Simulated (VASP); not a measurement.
These are PBEsol GGA, VASP's PBE PAW potentials (set 64) (plane waves; VASP 6.6.1) values and carry that method's errors.

VASP ran on this input.

File KPOINTS:
```
Automatic
0
G
  13 13 13
```

### INCAR
```
SYSTEM = GdN
PREC = Accurate; ENCUT = 520; LREAL = .FALSE.
LASPH = .TRUE.
EDIFF = 1E-7; NELM = 100; ALGO = Normal
LMAXMIX = 6
ISMEAR = 1; SIGMA = 0.1
GGA = PS
ISIF = 2
LWAVE = .FALSE.; LCHARG = .FALSE.
```

File POSCAR:
```
GdN
3.5511010
  0.0000000000   0.7071067953   0.7071067953
  0.7071067953   0.0000000000   0.7071067953
  0.7071067953   0.7071067953   0.0000000000
Gd N
1 1
Cartesian
  0.0000000000   0.0000000000   0.0000000000
  0.7071067953   0.7071067953   0.7071067953
```

POTCAR, in this order: Gd_3 N (PBE.64 set). Program: vasp_std.

The 4f electrons are frozen in the core of the lanthanide potential, so 4f levels, which can set the real gap, and their magnetism are missing.

Q: Predict the energy per atom (σ→0), pressure, band gap (on the k-mesh).

A: 
```json
{
 "energy per atom (σ→0)": "-8536 meV/atom",
 "band gap (on the k-mesh)": "none (metal, semimetal or under 0.01 eV)",
 "pressure": "-8.76 GPa"
}
```

### OSZICAR
```
...
DAV:   7    -0.170843243198E+02    0.20962E+00   -0.14126E+00  2137   0.765E+00    0.162E+01
DAV:   8    -0.170764707309E+02    0.78536E-02   -0.13602E-01  2040   0.373E+00    0.524E+00
DAV:   9    -0.170712421806E+02    0.52286E-02   -0.14678E-02  2199   0.102E+00    0.556E-01
DAV:  10    -0.170713845742E+02   -0.14239E-03   -0.45492E-04  2646   0.204E-01    0.346E-01
DAV:  11    -0.170713486726E+02    0.35902E-04   -0.13321E-04  2217   0.885E-02    0.127E-02
DAV:  12    -0.170713485448E+02    0.12778E-06   -0.38405E-06  2479   0.200E-02    0.666E-03
DAV:  13    -0.170713485210E+02    0.23799E-07   -0.53049E-07  2323   0.553E-03
   1 F= -.17071349E+02 E0= -.17071348E+02  d E =-.138367E-05
```

The compound is GdN in the rock salt structure. This cell is one point of a volume scan, at 1.06 of the reference volume.
